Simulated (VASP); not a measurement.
Computed with PBE GGA, VASP's PBE PAW potentials (set 64) (plane waves; VASP).

VASP input:

**POSCAR**
```
NaI
1
    0.0000000000     3.1616850000     3.1616850000
    3.1616850000     0.0000000000     3.1616850000
    3.1616850000     3.1616850000     0.0000000000
Na I
1 1
Direct
  0.0000000000   0.0000000000   0.0000000000
  0.5000000000   0.5000000000   0.5000000000
```

File KPOINTS:
```
kpoints
0
gamma
2 2 2
0 0 0
```

**INCAR**
```
SYSTEM  =  NaI
PREC  =  Accurate; ENCUT  =  240; LREAL  =  F
LASPH  =  T
EDIFF  =  1E-6; NELM  =  100; ALGO  =  Normal
LMAXMIX  =  4
ISMEAR  =  0; SIGMA  =  0.01
GGA  =  PE
ISIF  =  2
LWAVE  =  F; LCHARG  =  F
```

POTCAR, in this order: Na_pv I (PBE.64 set). Program: vasp_std.

Output

### OSZICAR
```
       N       E                     dE             d eps       ncg     rms          rms(c)
DAV:   1     0.549088898941E+02    0.54909E+02   -0.46897E+03    66   0.650E+02
DAV:   2    -0.181644481205E+01   -0.56725E+02   -0.54648E+02    80   0.181E+02
DAV:   3    -0.489621138058E+01   -0.30798E+01   -0.30769E+01    84   0.449E+01
DAV:   4    -0.495995328693E+01   -0.63742E-01   -0.63725E-01    89   0.718E+00
DAV:   5    -0.496077463338E+01   -0.82135E-03   -0.82134E-03    75   0.676E-01    0.188E+00
DAV:   6    -0.485568164022E+01    0.10509E+00   -0.12961E-01    72   0.269E+00    0.135E+00
DAV:   7    -0.484121501185E+01    0.14467E-01   -0.12858E-01    75   0.231E+00    0.905E-01
DAV:   8    -0.484565401225E+01   -0.44390E-02   -0.88567E-03    66   0.955E-01    0.247E-01
DAV:   9    -0.484557578476E+01    0.78227E-04   -0.32792E-04    78   0.215E-01    0.413E-02
DAV:  10    -0.484561852435E+01   -0.42740E-04   -0.62338E-05    75   0.949E-02    0.706E-03
DAV:  11    -0.484562343613E+01   -0.49118E-05   -0.99266E-06    81   0.337E-02    0.589E-03
DAV:  12    -0.484562334776E+01    0.88374E-07   -0.72679E-07    51   0.589E-03
   1 F= -.48456233E+01 E0= -.48456233E+01  d E =-.815500E-17
```

OUTCAR:
```
------------------------ aborting loop because EDIFF is reached ----------------------------------------
  FORCE on cell =-STRESS in cart. coord.  units (eV):
  Direction    XX          YY          ZZ          XY          YZ          ZX
  --------------------------------------------------------------------------------------
  Total        0.8746544      0.8746544      0.8746544     -0.0000000     -0.0000000      0.0000000
  in kB       22.1697752     22.1697752     22.1697752     -0.0000000     -0.0000000      0.0000000
  external PRESSURE =      22.1697752 kB  Pullay stress =       0.0000000 kB
  volume of cell :       63.21
      direct lattice vectors                 reciprocal lattice vectors
     0.000000000  3.161685000  3.161685000    -0.158143522  0.158143522  0.158143522
     3.161685000  0.000000000  3.161685000     0.158143522 -0.158143522  0.158143522
     3.161685000  3.161685000  0.000000000     0.158143522  0.158143522 -0.158143522
  FREE ENERGIE OF THE ION-ELECTRON SYSTEM (eV)
  ---------------------------------------------------
  free  energy   TOTEN  =        -4.8456233478 eV

  energy  without entropy=       -4.8456233478  energy(sigma->0) =       -4.84562335
```
(Selected blocks of OUTCAR.)

At this cut-off the stress carries a Pulay error, which pulls relaxed volumes low.

The structure is rock-salt NaI from a computed database's entry, with the cell scaled; it is compressed against PBE's equilibrium, hence the positive pressure. How it stands against other phases isn't given here. The cell was not relaxed at this level. The k-mesh is coarse (spacing up to 0.86 per Å, 2π included), so the numbers may not be converged in it. The run is one of a series of settings (ENCUT = 240, KPOINTS 2×2×2 Γ-centred mesh against the base run), some of them coarse on purpose.
